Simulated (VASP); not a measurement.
## CdS (Greenockite): GW quasiparticle gap

Wanted: how far GW moves the Kohn-Sham levels of CdS (Greenockite). The cell is of the wurtzite type, one of the forms listed for this formula. The start is a cell from a database of measured crystal structures.

Calculated with VASP 6.6.1; PBE; plane waves and PAW (Cd_GW, S_GW), in the first sound run; inputs show where later runs differ.

### Step 1. Starting point

The structure is hexagonal, space group P6_3mc (No. 186). Conventional cell: a = 4.137 Å, b = 4.137 Å, c = 6.714 Å, α = 90.00°, β = 90.00°, γ = 120.00°. Cd has 4 S at 2.52 to 2.53 Å nearest. Nearest to S lie 4 Cd at 2.52 to 2.53 Å. Farther neighbours and most contacts between anions are not listed.

As a file:

```
Cd S
1.0
     4.13700    0.00000    0.00000
    -2.06850    3.58275    0.00000
     0.00000    0.00000    6.71440
Cd S
2 2
Direct
  0.66667 0.33333 0.00000
  0.33333 0.66667 0.50000
  0.66667 0.33333 0.37500
  0.33333 0.66667 0.87500
```

### Step 2. Ground state, k-mesh 3×3×2

The orbitals come from a self-consistent PBE run with a tight EDIFF and a narrow smearing. KPOINTS_OPT adds the bands along a path, which shows whether the mesh holds the band edges.

Input file INCAR:

```
SYSTEM = CdS
PREC = Accurate
ENCUT = 300
EDIFF = 1E-08
NELM = 100
ISMEAR = 0
SIGMA = 0.01
LREAL = .FALSE.
ALGO = Normal
GGA = PE
NBANDS = 24
LORBIT = 11
LWAVE = .TRUE.
LCHARG = .FALSE.
KPAR = 2
```

Input file POSCAR:

```
CdS
1.0
    4.1370000000      0.0000000000      0.0000000000
   -2.0685000000      3.5827470955      0.0000000000
    0.0000000000      0.0000000000      6.7144000000
Cd S
2 2
Direct
    0.6666666667      0.3333333333      0.0000000000
    0.3333333333      0.6666666667      0.5000000000
    0.6666666667      0.3333333333      0.3750000000
    0.3333333333      0.6666666667      0.8750000000
```

Input file KPOINTS:

```
Automatic mesh
0
Gamma
3 3 2
0 0 0
```

Input file KPOINTS_OPT:

```
Line mode
12
Line-mode
Reciprocal
  0.00000000   0.00000000   0.00000000 GAMMA
  0.50000000   0.00000000   0.00000000 M

  0.50000000   0.00000000   0.00000000 M
  0.33333333   0.33333333   0.00000000 K

  0.33333333   0.33333333   0.00000000 K
  0.00000000   0.00000000   0.00000000 GAMMA

  0.00000000   0.00000000   0.00000000 GAMMA
  0.00000000   0.00000000   0.50000000 A

  0.00000000   0.00000000   0.50000000 A
  0.50000000   0.00000000   0.50000000 L

  0.50000000   0.00000000   0.50000000 L
  0.33333333   0.33333333   0.50000000 H

  0.33333333   0.33333333   0.50000000 H
  0.00000000   0.00000000   0.50000000 A

  0.50000000   0.00000000   0.50000000 L
  0.50000000   0.00000000   0.00000000 M

  0.33333333   0.33333333   0.00000000 K
  0.33333333   0.33333333   0.50000000 H
```

The projector-augmented-wave data sets are Cd_GW and S_GW (PBE family, release 64).

Launch:

```console
$ mpirun -np 8 vasp_std
```

The program printed:

```text
[banner, memory and clock lines left out]
running    8 mpi-ranks, on    1 nodes
 distrk:  each k-point on    4 cores,    2 groups
 distr:  one band on    1 cores,    4 groups

 POSCAR found type information on POSCAR CdS
 POSCAR found :  2 types and       4 ions
|                                                                             |
|           W    W    AA    RRRRR   N    N  II  N    N   GGGG   !!!           |
|           W    W   A  A   R    R  NN   N  II  NN   N  G    G  !!!           |
|           W    W  A    A  R    R  N N  N  II  N N  N  G       !!!           |
|           W WW W  AAAAAA  RRRRR   N  N N  II  N  N N  G  GGG   !            |
|           WW  WW  A    A  R   R   N   NN  II  N   NN  G    G                |
|           W    W  A    A  R    R  N    N  II  N    N   GGGG   !!!           |
|                                                                             |
|     For optimal performance we recommend to set                             |
|       NCORE = 2 up to number-of-cores-per-socket                            |
|     NCORE specifies how many cores store one orbital (NPAR=cpu/NCORE).      |
|     This setting can greatly improve the performance of VASP for DFT.       |
|     The default, NCORE=1 might be grossly inefficient on modern             |
|     multi-core architectures or massively parallel machines. Do your        |
|     Unfortunately you need to use the default for GW and RPA                |
|     calculations (for HF NCORE is supported but not extensively tested      |
|     yet).                                                                   |
|                                                                             |

 LDA part: xc-table for (Slater+PW92), standard interpolation
 POSCAR, INCAR and KPOINTS ok, starting setup
 FFT: planning ... GRIDC
 FFT: planning ... GRID_SOFT
 FFT: planning ... GRID
 WAVECAR not read
 entering main loop
       N       E                     dE             d eps       ncg     rms          rms(c)
DAV:   1     0.190402276224E+03    0.19040E+03   -0.12949E+04   288   0.920E+02
DAV:   2    -0.189773096122E+01   -0.19230E+03   -0.18795E+03   432   0.339E+02
DAV:   3    -0.127335128641E+02   -0.10836E+02   -0.10767E+02   400   0.740E+01
DAV:   4    -0.133141020782E+02   -0.58059E+00   -0.58040E+00   512   0.180E+01
DAV:   5    -0.133331152954E+02   -0.19013E-01   -0.19011E-01   440   0.266E+00    0.103E+01
DAV:   6    -0.122028107899E+02    0.11303E+01   -0.20533E+00   376   0.150E+01    0.822E+00
DAV:   7    -0.121761018228E+02    0.26709E-01   -0.10875E+00   360   0.599E+00    0.272E+00
DAV:   8    -0.121686929513E+02    0.74089E-02   -0.11258E-01   400   0.309E+00    0.586E-01
DAV:   9    -0.121679471338E+02    0.74582E-03   -0.19124E-02   392   0.167E+00    0.821E-02
DAV:  10    -0.121680266500E+02   -0.79516E-04   -0.19258E-03   448   0.481E-01    0.379E-02
DAV:  11    -0.121681731722E+02   -0.14652E-03   -0.36052E-04   416   0.135E-01    0.107E-02
DAV:  12    -0.121681761707E+02   -0.29985E-05   -0.57361E-05   456   0.711E-02    0.951E-03
DAV:  13    -0.121681750761E+02    0.10946E-05   -0.18403E-05   368   0.435E-02    0.153E-03
DAV:  14    -0.121681752454E+02   -0.16930E-06   -0.19801E-06   440   0.900E-03    0.117E-03
DAV:  15    -0.121681752200E+02    0.25444E-07   -0.35589E-07   424   0.475E-03    0.259E-04
DAV:  16    -0.121681752197E+02    0.32196E-09   -0.30041E-08   376   0.138E-03
   1 F= -.12168175E+02 E0= -.12168175E+02  d E =-.529401E-14
 Start KPOINTS_OPT (optional k-point list driver)
k-point batch [1-6\108]
       N       E                     dE             ncg
DAV:   1     0.473490358079E+03   -0.60827E+03      304
DAV:   2    -0.632021793415E+03   -0.11055E+04      424
DAV:   3    -0.693997932399E+03   -0.61976E+02      464
DAV:   4    -0.696040080908E+03   -0.20421E+01      472
DAV:   5    -0.696142111146E+03   -0.10203E+00      464
DAV:   6    -0.696152201154E+03   -0.10090E-01      520
DAV:   7    -0.696152314373E+03   -0.11322E-03      448
DAV:   8    -0.696152320342E+03   -0.59695E-05      504
DAV:   9    -0.696152320767E+03   -0.42455E-06      488
DAV:  10    -0.696152320814E+03   -0.47640E-07      368
DAV:  11    -0.696152320816E+03   -0.10891E-08      288
[...]
k-point batch [103-108\108]
       N       E                     dE             ncg
DAV:   1     0.310712079715E+03   -0.49923E+04      320
DAV:   2    -0.698364542719E+03   -0.10091E+04      368
DAV:   3    -0.761199826097E+03   -0.62835E+02      488
DAV:   4    -0.762853281581E+03   -0.16535E+01      464
DAV:   5    -0.762958009901E+03   -0.10473E+00      488
DAV:   6    -0.762964160166E+03   -0.61503E-02      480
DAV:   7    -0.762964488117E+03   -0.32795E-03      480
DAV:   8    -0.762964491102E+03   -0.29845E-05      456
DAV:   9    -0.762964491258E+03   -0.15602E-06      464
DAV:  10    -0.762964491263E+03   -0.57604E-08      272
 writing wavefunctions
```

The job ended after 7.8 s (8 MPI ranks of Intel Xeon 6975P-C (Granite Rapids), shared host; peak memory 1.1 GiB; 47 s of CPU time).

The logs omit lines about the potential files and the build; timing stands in the text.

OUTCAR, selected parts (step 2):

```text
ion  position               nearest neighbor table
   1  0.667  0.333  0.000-   3 2.52   4 2.53   4 2.53   4 2.53
   2  0.333  0.667  0.500-   4 2.52   3 2.53   3 2.53   3 2.53
   3  0.667  0.333  0.375-   1 2.52   2 2.53   2 2.53   2 2.53
   4  0.333  0.667  0.875-   2 2.52   1 2.53   1 2.53   1 2.53

  LATTYP: Found a hexagonal cell.
 ALAT       =     4.1370000000
 C/A-ratio  =     1.6230118443

 Subroutine GETGRP returns: Found 12 space group operations
 (whereof  6 operations were pure point group operations)

The static configuration has the point symmetry C_3v.
 The point group associated with its full space group is C_6v.

 Found      6 irreducible k-points:

   k-points           NKPTS =      6   k-points in BZ     NKDIM =      6   number of bands    NBANDS=     24

   dimension x,y,z NGX =    24 NGY =   24 NGZ =   40
   dimension x,y,z NGXF=    48 NGYF=   48 NGZF=   80

   ENCUT  =  300.0 eV  22.05 Ry    4.70 a.u.   5.84  5.84  9.48*2*pi/ulx,y,z

   NELECT =      36.0000    total number of electrons

 k-points in reciprocal lattice and weights: Automatic mesh
   0.00000000  0.00000000  0.00000000       0.056
   0.33333333  0.00000000  0.00000000       0.333
   0.33333333  0.33333333  0.00000000       0.111
   0.00000000  0.00000000  0.50000000       0.056
   0.33333333  0.00000000  0.50000000       0.333
   0.33333333  0.33333333  0.50000000       0.111

 average (electrostatic) potential at core
       1 -68.6034       2 -68.6034       3 -91.0592       4 -91.0592

 E-fermi :   2.7166

 k-point     1 :       0.0000    0.0000    0.0000
  band No.  band energies     occupation
    ...
     14       1.8924      2.00000
     15       1.8924      2.00000
     16       2.6161      2.00000
     17       2.6661      2.00000
     18       2.6661      2.00000
     19       3.8549      0.00000
     20       5.4325      0.00000
     21       9.0999      0.00000
     22       9.0999      0.00000
     23       9.4309      0.00000
    ...

 k-point     2 :       0.3333    0.0000    0.0000
  band No.  band energies     occupation
    ...
     14      -0.3064      2.00000
     15       0.1256      2.00000
     16       1.0275      2.00000
     17       1.8268      2.00000
     18       2.1068      2.00000
     19       6.0845      0.00000
     20       6.6426      0.00000
     21       8.0113      0.00000
     22       8.8611      0.00000
     23       9.6931      0.00000
    ...

 k-point     3 :       0.3333    0.3333    0.0000
  band No.  band energies     occupation
    ...
     14      -1.0294      2.00000
     15      -0.4376      2.00000
     16       0.7947      2.00000
     17       0.7947      2.00000
     18       1.0415      2.00000
     19       7.2779      0.00000
     20       7.7482      0.00000
     21       7.7482      0.00000
     22       9.8233      0.00000
     23      10.0698      0.00000
    ...

  Total        1.7367448      1.7367448      1.6152359      0.0000000      0.0000000      0.0000000
  in kB       27.9600351     27.9600351     26.0038499      0.0000000      0.0000000      0.0000000
  external PRESSURE =      27.3079734 kB  Pullay stress =       0.0000000 kB

  energy-cutoff  :      300.00
  volume of cell :       99.52
      direct lattice vectors                 reciprocal lattice vectors
     4.137000000  0.000000000  0.000000000     0.241721054  0.139557716  0.000000000
    -2.068500000  3.582747095  0.000000000     0.000000000  0.279115431  0.000000000
     0.000000000  0.000000000  6.714400000     0.000000000  0.000000000  0.148933635

 POSITION                                       TOTAL-FORCE (eV/Angst)
 -----------------------------------------------------------------------------------
      2.06850      1.19425      0.00000         0.000000     -0.000000     -0.021690
     -0.00000      2.38850      3.35720        -0.000000     -0.000000     -0.021690
      2.06850      1.19425      2.51790        -0.000000      0.000000      0.021690
     -0.00000      2.38850      5.87510         0.000000      0.000000      0.021690
 -----------------------------------------------------------------------------------
    total drift:                               -0.000000     -0.000000      0.000173

  FREE ENERGIE OF THE ION-ELECTRON SYSTEM (eV)
  ---------------------------------------------------
  free  energy   TOTEN  =       -12.1681752197 eV

  energy  without entropy=      -12.1681752197  energy(sigma->0) =      -12.16817522

 total charge
# of ion       s       p       d       f       tot
--------------------------------------------------
    1        0.486   0.423   9.706   0.024  10.640
    2        0.486   0.423   9.706   0.024  10.640
    3        1.308   2.389   0.024   0.000   3.721
    4        1.308   2.389   0.024   0.000   3.721
--------------------------------------------------
tot          3.588   5.625  19.460   0.049  28.721

[... 3 further parts left out ...]
```

Numbers from this step:

- free energy (TOTEN): -12.17 eV
- Fermi energy: 2.717 eV
- pressure: 2.731 GPa
- least gap on mesh and path: 1.189 eV
- least direct gap on mesh and path: 1.189 eV

The highest empty bands on the path are converged less tightly, to about 0.1 eV. Electronic bands along the path, in eV, zero at the valence-band top; v1 is the highest filled band, c1 the lowest empty one:

| point | v4 | v3 | v2 | v1 | c1 | c2 | c3 | c4 |
| --- | --- | --- | --- | --- | --- | --- | --- | --- |
| Γ | -0.77 | -0.05 | 0.00 | 0.00 | 1.19 | 2.77 | 6.43 | 6.43 |
| 0.45 of the way | -1.75 | -1.30 | -0.43 | -0.32 | 2.81 | 3.93 | 5.52 | 6.49 |
| M | -2.67 | -1.89 | -1.32 | -0.74 | 3.70 | 3.86 | 5.09 | 6.39 |
| 0.55 of the way | -2.75 | -2.20 | -1.49 | -1.27 | 4.39 | 4.78 | 4.88 | 6.47 |
| K | -3.10 | -1.87 | -1.87 | -1.62 | 4.61 | 5.08 | 5.08 | 7.16 |
| 0.55 of the way | -2.17 | -1.51 | -0.56 | -0.53 | 3.18 | 4.35 | 5.53 | 5.94 |
| Γ | -0.77 | -0.05 | 0.00 | 0.00 | 1.19 | 2.77 | 6.43 | 6.43 |
| 0.45 of the way | -0.69 | -0.69 | -0.10 | -0.10 | 1.98 | 2.83 | 6.34 | 6.49 |
| A | -0.40 | -0.40 | -0.40 | -0.40 | 2.83 | 2.83 | 6.16 | 6.16 |
| 0.45 of the way | -1.29 | -1.29 | -0.83 | -0.83 | 3.79 | 3.79 | 5.40 | 5.40 |
| L | -1.35 | -1.35 | -1.34 | -1.34 | 3.46 | 3.46 | 5.37 | 5.37 |
| 0.55 of the way | -2.04 | -2.04 | -1.17 | -1.17 | 4.06 | 4.06 | 5.76 | 5.76 |
| H | -2.43 | -2.43 | -1.13 | -1.13 | 4.38 | 4.38 | 6.08 | 6.08 |
| 0.45 of the way | -1.44 | -1.44 | -1.25 | -1.25 | 4.17 | 4.17 | 5.46 | 5.46 |
| A | -0.40 | -0.40 | -0.40 | -0.40 | 2.83 | 2.83 | 6.16 | 6.16 |
| jump to L | -1.35 | -1.35 | -1.34 | -1.34 | 3.46 | 3.46 | 5.37 | 5.37 |
| 0.45 of the way | -2.08 | -1.71 | -1.11 | -0.96 | 3.28 | 3.88 | 5.54 | 5.59 |
| M | -2.67 | -1.89 | -1.32 | -0.74 | 3.70 | 3.86 | 5.09 | 6.39 |
| jump to K | -3.10 | -1.87 | -1.87 | -1.62 | 4.61 | 5.08 | 5.08 | 7.16 |
| 0.55 of the way | -2.88 | -1.92 | -1.44 | -1.44 | 4.72 | 4.72 | 5.14 | 6.67 |
| H | -2.43 | -2.43 | -1.13 | -1.13 | 4.38 | 4.38 | 6.08 | 6.08 |

Of the projections kept (Cd, S), the largest for each band there; the rest of the weight can lie on other orbitals:

| point | v4 | v3 | v2 | v1 | c1 | c2 | c3 | c4 |
| --- | --- | --- | --- | --- | --- | --- | --- | --- |
| Γ | S 0.75 | S 0.77 | S 0.77 | S 0.77 | Cd 0.56 | Cd 0.69 | Cd 0.76 | Cd 0.76 |
| M | S 0.67 | S 0.74 | S 0.70 | S 0.75 | Cd 0.56 | Cd 0.72 | Cd 0.51 | S 0.59 |
| K | S 0.71 | S 0.69 | S 0.69 | S 0.70 | Cd 0.68 | S 0.51 | S 0.51 | S 0.72 |
| Γ | S 0.75 | S 0.77 | S 0.77 | S 0.77 | Cd 0.56 | Cd 0.69 | Cd 0.76 | Cd 0.76 |
| A | S 0.75 | S 0.75 | S 0.75 | S 0.75 | Cd 0.54 | Cd 0.54 | S 0.51 | S 0.51 |
| L | S 0.74 | S 0.74 | S 0.72 | S 0.72 | Cd 0.66 | Cd 0.66 | Cd 0.64 | Cd 0.64 |

The cell has a gap of 1.19 eV on mesh and path and a pressure of +2.7 GPa, which holds the misfit of the given cell and coordinates with this functional, and any error of cutoff, mesh and data sets. Spin-orbit coupling is left out, which can shift or reorder these edges.

### Step 3. Empty bands, k-mesh 3×3×2

ALGO = Exact makes the empty bands from the converged ground state in one step. LOPTICS writes the k-derivatives of the orbitals (WAVEDER), which give the long-wavelength limit of the screening.

Input file INCAR:

```
SYSTEM = CdS
PREC = Accurate
ENCUT = 300
ISMEAR = 0
SIGMA = 0.01
LREAL = .FALSE.
GGA = PE
NBANDS = 232
ALGO = Exact
NELM = 1
LWAVE = .TRUE.
LCHARG = .FALSE.
LOPTICS = .TRUE.
NEDOS = 1000
CSHIFT = 0.1
```

POSCAR is that of step 2.

KPOINTS is that of step 2.

Launch:

```console
$ mpirun -np 8 vasp_std
```

The program printed:

```text
[banner, memory and clock lines left out]
running    8 mpi-ranks, on    1 nodes
 distrk:  each k-point on    8 cores,    1 groups
 distr:  one band on    1 cores,    8 groups

 POSCAR found type information on POSCAR CdS
 POSCAR found :  2 types and       4 ions
 [... a notice as in an earlier step ...]

 LDA part: xc-table for (Slater+PW92), standard interpolation
 found WAVECAR, reading the header
  number of bands has changed, file:    24 present:   232
  trying to continue reading WAVECAR, but it might fail
 POSCAR, INCAR and KPOINTS ok, starting setup
 FFT: planning ... GRIDC
 FFT: planning ... GRID_SOFT
 FFT: planning ... GRID
 reading WAVECAR
 random initialization beyond band           24
 the WAVECAR file was read successfully
 initial charge from wavefunction
 entering main loop
       N       E                     dE             d eps       ncg     rms          rms(c)
DIA:   1    -0.121681752050E+02   -0.12168E+02    0.00000E+00     0   0.000E+00
   1 F= -.12168175E+02 E0= -.12168175E+02  d E =-.359048E-37
 writing wavefunctions
 optical routines
 imaginary and real dielectric function
 recalculating local potential from charge density
 direction            1
 direction            2
 direction            3
```

It took 3.8 s on 8 MPI ranks; peak memory 1.2 GiB.

OUTCAR, selected parts (step 3):

```text
 Found      6 irreducible k-points:

   k-points           NKPTS =      6   k-points in BZ     NKDIM =      6   number of bands    NBANDS=    232

   NELECT =      36.0000    total number of electrons

 E-fermi :   2.7549

 k-point     1 :       0.0000    0.0000    0.0000
  band No.  band energies     occupation
    ...
     14       1.8925      2.00000
     15       1.8925      2.00000
     16       2.6161      2.00000
     17       2.6661      2.00000
     18       2.6661      2.00000
     19       3.8549      0.00000
     20       5.4325      0.00000
     21       9.0999      0.00000
     22       9.0999      0.00000
     23       9.4309      0.00000
    ...

 k-point     3 :       0.3333    0.3333    0.0000
  band No.  band energies     occupation
    ...
     14      -1.0294      2.00000
     15      -0.4376      2.00000
     16       0.7947      2.00000
     17       0.7947      2.00000
     18       1.0416      2.00000
     19       7.2779      0.00000
     20       7.7482      0.00000
     21       7.7482      0.00000
     22       9.8233      0.00000
     23      10.0698      0.00000
    ...

  Total        1.7388786      1.7388786      1.6174291      0.0000000      0.0000000      0.0000000
  in kB       27.9943865     27.9943865     26.0391584      0.0000000      0.0000000      0.0000000
  external PRESSURE =      27.3426438 kB  Pullay stress =       0.0000000 kB

 POSITION                                       TOTAL-FORCE (eV/Angst)
 -----------------------------------------------------------------------------------
      2.06850      1.19425      0.00000        -0.000000      0.000000     -0.021703
     -0.00000      2.38850      3.35720         0.000000      0.000000     -0.021703
      2.06850      1.19425      2.51790         0.000000      0.000000      0.021703
     -0.00000      2.38850      5.87510        -0.000000     -0.000000      0.021703
 -----------------------------------------------------------------------------------
    total drift:                               -0.000000     -0.000000      0.000137

  FREE ENERGIE OF THE ION-ELECTRON SYSTEM (eV)
  ---------------------------------------------------
  free  energy   TOTEN  =       -12.1681752050 eV

  energy  without entropy=      -12.1681752050  energy(sigma->0) =      -12.16817521

 plasma frequency squared (from intraband transitions) (eV^2)
  --------------------------------------------------------------------------------------
       0.000      -0.000      -0.000
       0.000       0.000       0.000
       0.000       0.000       0.000

[... 11 parts as in an earlier step ...]

[... 2 further parts left out ...]
```

The gap is read on the k-mesh alone, so it is an upper bound where the band edges lie off the mesh.

A gap read on the k-mesh alone can miss the band edges.

This step gave:

```yaml
gap_on_the_k_mesh: 1.189 eV
least_direct_gap_on_the_k_mesh: 1.189 eV
```

WAVECAR now holds 232 bands for 36 electrons. Its independent-particle dielectric tensor has xx, yy, zz = 14.1, 14.1, 12.5 on this mesh, which isn't tested for convergence in mesh or bands and lacks local fields.

(Continued in part 2 of 3.)

[Lines on the potential files, build, host, timing and source positions are cut from VASP's logs without a mark.]

[Logs are printed without paths, hosts, clocks, repeated set-up lines and the standing remarks that a program may print on its own settings, such as how far it seeks lower states.]

[Hosts, paths, dates, database ids (printed as entryN), source tags and the programs' standing remarks are cut or masked in the printed files.]

[Pressures printed for these runs are not shown converged in the cutoff: they can be off by several GPa and have the wrong sign.]

[In band tables of VASP the shares of atoms and orbitals are scaled to a sum of 1 inside the atoms' spheres.]
